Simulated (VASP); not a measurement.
LiCl (relaxed from the rock salt structure, space group Fm-3m): computed properties

Computed with PBE GGA, VASP's PBE PAW potentials (set 64) (plane waves; VASP).

For LiCl, the space group comes out as Fm-3m (225), the cell is a = b = c = 5.1411 Å, α = β = γ = 90.00° and the volume per atom comes out as 16.99 Å^3/atom. The band gap (over mesh and band path) is 6.30 eV, the smallest direct gap (over mesh and band path) is 6.30 eV and the band-edge character is indirect, K-Γ at 0.79 to Γ. The density is 2.07 g/cm³.

```
CELL_PARAMETERS angstrom
      0.00000     2.57055     2.57055
      2.57055     0.00000     2.57055
      2.57055     2.57055     0.00000
ATOMIC_POSITIONS crystal
  Li 0.00000 0.00000 0.00000
  Cl 0.50000 0.50000 0.50000
```

The structure was generated: LiCl was put into the rock salt type (Fm-3m), which need not be its known phase. It was relaxed first, which changed the volume by +11 %. Symmetry was kept, so distortions that lower it aren't found.
